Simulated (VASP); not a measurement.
Given:

```
CELL_PARAMETERS angstrom
     10.93707     0.00000     0.00000
      0.00000    10.93707     0.00000
      0.00000     0.00000    10.93707
ATOMIC_POSITIONS crystal
  Si 0.50000 0.00000 0.00000
  Si 0.62500 0.12500 0.12500
  Si 0.75000 0.25000 0.00000
  Si 0.87500 0.37500 0.12500
  Si 0.75000 0.00000 0.25000
  Si 0.87500 0.12500 0.37500
  Si 0.00000 0.00000 0.00000
  Si 0.12500 0.12500 0.12500
  Si 0.25000 0.25000 0.00000
  Si 0.37500 0.37500 0.12500
  Si 0.50000 0.50000 0.00000
  Si 0.62500 0.62500 0.12500
  Si 0.75000 0.75000 0.00000
  Si 0.87500 0.87500 0.12500
  Si 0.25000 0.00000 0.25000
  Si 0.37500 0.12500 0.37500
  Si 0.50113 0.24730 0.25341
  Si 0.74867 0.50043 0.24592
  Si 0.87500 0.62500 0.37500
  Si 0.50000 0.00000 0.50000
  Si 0.62500 0.12500 0.62500
  Si 0.75057 0.25343 0.49563
  Si 0.87500 0.37500 0.62500
  Si 0.75000 0.00000 0.75000
  Si 0.87500 0.12500 0.87500
  Si 0.00000 0.50000 0.00000
  Si 0.12500 0.62500 0.12500
  Si 0.25000 0.75000 0.00000
  Si 0.37500 0.87500 0.12500
  Si 0.00000 0.25000 0.25000
  Si 0.12500 0.37500 0.37500
  Si 0.25000 0.50000 0.25000
  Si 0.37500 0.62500 0.37500
  Si 0.50000 0.75000 0.25000
  Si 0.62500 0.87500 0.37500
  Si 0.00000 0.00000 0.50000
  Si 0.12500 0.12500 0.62500
  Si 0.25000 0.25000 0.50000
  Si 0.37500 0.37500 0.62500
  Si 0.62500 0.62500 0.62500
  Si 0.75000 0.75000 0.50000
  Si 0.87500 0.87500 0.62500
  Si 0.25000 0.00000 0.75000
  Si 0.37500 0.12500 0.87500
  Si 0.50000 0.25000 0.75000
  Si 0.62500 0.37500 0.87500
  Si 0.75000 0.50000 0.75000
  Si 0.87500 0.62500 0.87500
  Si 0.00000 0.75000 0.25000
  Si 0.12500 0.87500 0.37500
  Si 0.00000 0.50000 0.50000
  Si 0.12500 0.62500 0.62500
  Si 0.25000 0.75000 0.50000
  Si 0.37500 0.87500 0.62500
  Si 0.00000 0.25000 0.75000
  Si 0.12500 0.37500 0.87500
  Si 0.25000 0.50000 0.75000
  Si 0.37500 0.62500 0.87500
  Si 0.50000 0.75000 0.75000
  Si 0.62500 0.87500 0.87500
  Si 0.00000 0.75000 0.75000
  Si 0.12500 0.87500 0.87500
  Bi 0.49794 0.49908 0.49649
```

All values below come from PBE GGA, VASP's PBE PAW potentials (set 64) (plane waves; VASP 6.6.1). Settings: PREC = Normal, LREAL = Auto, ISYM = 0, EDIFF = 1E-5, 400 eV cut-off, 1×1×1 Γ-centred mesh, Gaussian smearing of 0.050 eV, potentials Si Bi. Starting moments (MAGMOM): 63*0.0476. The cell is neutral and its moment is fixed at 3 μB (NUPDOWN = 3), a high-spin state. The low-spin state with 1 μB isn't tried here and may lie lower, with another geometry.

The supercell is sampled at Γ alone, which is coarse: total energies, pressure and levels can be off, energies of defects by several tenths of an eV.

The ions are relaxed. What does this cell relax into?

```
CELL_PARAMETERS angstrom
     10.93707     0.00000     0.00000
      0.00000    10.93707     0.00000
      0.00000     0.00000    10.93707
ATOMIC_POSITIONS crystal
  Si 0.49936 0.00084 0.00057
  Si 0.62205 0.12900 0.12882
  Si 0.74769 0.25222 0.00291
  Si 0.87100 0.37790 0.12877
  Si 0.74766 0.00317 0.25225
  Si 0.87071 0.12924 0.37787
  Si 0.99917 0.00075 0.00059
  Si 0.12198 0.12664 0.12647
  Si 0.24764 0.25010 0.00025
  Si 0.37216 0.37607 0.12404
  Si 0.49946 0.50063 0.00091
  Si 0.62402 0.62781 0.12409
  Si 0.75004 0.75235 0.00031
  Si 0.87339 0.87804 0.12658
  Si 0.24772 0.00027 0.24965
  Si 0.37208 0.12418 0.37580
  Si 0.49084 0.25214 0.25194
  Si 0.74795 0.50908 0.25197
  Si 0.87586 0.62783 0.37596
  Si 0.49945 0.00107 0.50039
  Si 0.62393 0.12410 0.62783
  Si 0.74754 0.25232 0.50921
  Si 0.87585 0.37598 0.62791
  Si 0.75006 0.00022 0.75222
  Si 0.87336 0.12648 0.87783
  Si 0.99923 0.50065 0.00061
  Si 0.12277 0.62673 0.12417
  Si 0.24979 0.75019 0.99938
  Si 0.37328 0.87723 0.12402
  Si 0.99675 0.25230 0.25219
  Si 0.12396 0.37578 0.37568
  Si 0.24670 0.50108 0.24843
  Si 0.37474 0.62527 0.36616
  Si 0.49895 0.75328 0.24832
  Si 0.62422 0.87591 0.37573
  Si 0.99905 0.00090 0.50035
  Si 0.12277 0.12417 0.62655
  Si 0.24667 0.24850 0.50092
  Si 0.37488 0.36623 0.62495
  Si 0.63379 0.62504 0.62498
  Si 0.75152 0.75330 0.50092
  Si 0.87573 0.87728 0.62653
  Si 0.24978 0.99944 0.75012
  Si 0.37303 0.12430 0.87716
  Si 0.49890 0.24844 0.75326
  Si 0.62415 0.37574 0.87579
  Si 0.75157 0.50105 0.75335
  Si 0.87576 0.62690 0.87716
  Si 0.99965 0.75230 0.24975
  Si 0.12532 0.87470 0.37495
  Si 0.99897 0.50047 0.50047
  Si 0.12556 0.62453 0.62438
  Si 0.25242 0.74757 0.49948
  Si 0.37544 0.87450 0.62433
  Si 0.99969 0.24976 0.75219
  Si 0.12538 0.37527 0.87440
  Si 0.25263 0.49980 0.74724
  Si 0.37550 0.62455 0.87427
  Si 0.50012 0.74745 0.74721
  Si 0.62466 0.87448 0.87444
  Si 0.00054 0.75026 0.75008
  Si 0.12459 0.87538 0.87536
  Bi 0.55389 0.44608 0.44606
``` The cell ends with 3.00 μB, on the first 30 sites 0.02 0.01 0.01 0.01 0.01 0.01 0.00 0.01 0.02 0.01 0.00 0.01 0.02 0.01 0.02 0.01 0.12 0.12 0.01 0.00 0.01 0.12 0.01 0.02 0.01 0.02 0.01 0.01 0.01 0.01 μB.

How much energy does the relaxation gain?

The energy (σ→0) changes by -32.6 meV/atom, in 21 ionic steps.

The cell is a supercell with a defect, built from Si (diamond): Bi_Si-vac_Si.
